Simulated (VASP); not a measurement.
Level of theory: PBE GGA, VASP's PBE PAW potentials (set 64) (plane waves; VASP).

Input for VASP

File KPOINTS:
```
Automatic mesh
0
Gamma
8 8 8
0 0 0
```

POSCAR:
```
EuO
1
    0.0000000000     2.6214000000     2.6214000000
    2.6214000000     0.0000000000     2.6214000000
    2.6214000000     2.6214000000     0.0000000000
Eu O
1 1
Direct
  0.0000000000   0.0000000000   0.0000000000
  0.5000000000   0.5000000000   0.5000000000
```

**INCAR**
```
SYSTEM = EuO
PREC = Accurate
ENCUT = 520
EDIFF = 1E-6
NELM = 100
ALGO = Normal
LREAL = .FALSE.
LASPH = .TRUE.
ISMEAR = 0
SIGMA = 0.05
GGA = PE
LMAXMIX = 6
LWAVE = .FALSE.
LCHARG = .FALSE.
ISIF = 2
AMIX = 0.05
BMIX = 1.0
IMIX = 4
```

POTCAR, in this order: Eu_2 O (PBE.64 set). Program: vasp_std.

The resulting files:

### OSZICAR
```
       N       E                     dE             d eps       ncg     rms          rms(c)
DAV:   1     0.856400512121E+02    0.85640E+02   -0.63075E+03   678   0.119E+03
DAV:   2    -0.500266393142E+01   -0.90643E+02   -0.83351E+02   967   0.301E+02
DAV:   3    -0.147779705319E+02   -0.97753E+01   -0.94993E+01  1032   0.942E+01
DAV:   4    -0.149392482167E+02   -0.16128E+00   -0.16084E+00  1004   0.105E+01
DAV:   5    -0.149415240782E+02   -0.22759E-02   -0.22752E-02   981   0.948E-01    0.124E+01
DAV:   6    -0.143101188502E+02    0.63141E+00   -0.27169E-01  1012   0.408E+00    0.118E+01
DAV:   7    -0.130002096980E+02    0.13099E+01   -0.69938E+00   997   0.200E+01    0.119E+01
DAV:   8    -0.133420931503E+02   -0.34188E+00   -0.21761E+00  1013   0.125E+01    0.849E+00
DAV:   9    -0.129958679112E+02    0.34623E+00   -0.17847E+00  1010   0.118E+01    0.447E-01
DAV:  10    -0.130066594130E+02   -0.10792E-01   -0.75079E-02   867   0.235E+00    0.662E-01
DAV:  11    -0.130125489609E+02   -0.58895E-02   -0.91413E-03  1069   0.757E-01    0.900E-01
DAV:  12    -0.130061581059E+02    0.63909E-02   -0.41669E-03  1060   0.801E-01    0.821E-01
DAV:  13    -0.129987301237E+02    0.74280E-02   -0.58693E-02  1016   0.203E+00    0.162E-01
DAV:  14    -0.129987842416E+02   -0.54118E-04   -0.76460E-04   757   0.269E-01    0.158E-01
DAV:  15    -0.129986694046E+02    0.11484E-03   -0.88854E-05  1016   0.797E-02    0.136E-01
DAV:  16    -0.129984379945E+02    0.23141E-03   -0.15053E-03  1013   0.389E-01    0.285E-02
DAV:  17    -0.129984382576E+02   -0.26311E-06   -0.87766E-05  1027   0.939E-02    0.127E-02
DAV:  18    -0.129984386890E+02   -0.43142E-06   -0.37327E-06   726   0.183E-02
   1 F= -.12998439E+02 E0= -.12998439E+02  d E =-.118984E-14
```

### OUTCAR
```
------------------------ aborting loop because EDIFF is reached ----------------------------------------
  FORCE on cell =-STRESS in cart. coord.  units (eV):
  Direction    XX          YY          ZZ          XY          YZ          ZX
  --------------------------------------------------------------------------------------
  Total       -2.6947303     -2.6947303     -2.6947303      0.0000000     -0.0000000     -0.0000000
  in kB     -119.8384003   -119.8384003   -119.8384003      0.0000000     -0.0000000     -0.0000000
  external PRESSURE =    -119.8384003 kB  Pullay stress =       0.0000000 kB
  volume of cell :       36.03
      direct lattice vectors                 reciprocal lattice vectors
     0.000000000  2.621400000  2.621400000    -0.190737774  0.190737774  0.190737774
     2.621400000  0.000000000  2.621400000     0.190737774 -0.190737774  0.190737774
     2.621400000  2.621400000  0.000000000     0.190737774  0.190737774 -0.190737774
  FREE ENERGIE OF THE ION-ELECTRON SYSTEM (eV)
  ---------------------------------------------------
  free  energy   TOTEN  =       -12.9984386890 eV

  energy  without entropy=      -12.9984386890  energy(sigma->0) =      -12.99843869
```
(Selected blocks of OUTCAR.)

OUTCAR:
```
 val. band max:        0.8100676757   @ k =   0.0000   0.0000   0.0000

 cond. band min:       3.7412662853   @ k =   0.5000   0.5000   0.0000


 Fermi energy:         1.0633312570

 k-point     1 :       0.0000    0.0000    0.0000
  band No.  band energies     occupation
      1     -14.2740      2.00000
      2     -14.2291      2.00000
      3     -14.2291      2.00000
      4     -14.2291      2.00000
      5       0.8101      2.00000
      6       0.8101      2.00000
      7       0.8101      2.00000
      8       4.2106      0.00000
      9       6.5610      0.00000
     10       6.5610      0.00000
     11       6.5610      0.00000

 k-point     2 :       0.1250    0.0000    0.0000
  band No.  band energies     occupation
      1     -14.9678      2.00000
      2     -14.2412      2.00000
      3     -14.2412      2.00000
      4     -13.5710      2.00000
      5       0.3342      2.00000
      6       0.6113      2.00000
      7       0.6113      2.00000
      8       4.9471      0.00000
      9       6.4360      0.00000
     10       6.8609      0.00000
     11       6.8609      0.00000

 k-point     3 :       0.2500    0.0000    0.0000
  band No.  band energies     occupation
      1     -15.5972      2.00000
      2     -14.2702      2.00000
      3     -14.2702      2.00000
      4     -13.0275      2.00000
      5      -0.4951      2.00000
      6       0.1855      2.00000
      7       0.1855      2.00000
      8       6.3376      0.00000
      9       6.6155      0.00000
     10       7.6724      0.00000
     11       7.6724      0.00000

 k-point     4 :       0.3750    0.0000    0.0000
  band No.  band energies     occupation
      1     -16.0276      2.00000
      2     -14.2986      2.00000
      3     -14.2986      2.00000
      4     -12.6826      2.00000
      5      -1.1361      2.00000
      6      -0.1845      2.00000
      7      -0.1845      2.00000
      8       6.6856      0.00000
      9       8.2634      0.00000
...
```

The 4f electrons are frozen in the core of the lanthanide potential, so 4f levels, which can set the real gap, and their magnetism are missing.

The compound is EuO in the rock salt structure. The cell was not relaxed at this level. The run is one of a series of settings (AMIX = 0.05, BMIX = 1.0, IMIX = 4 against the base run), some of them coarse on purpose.
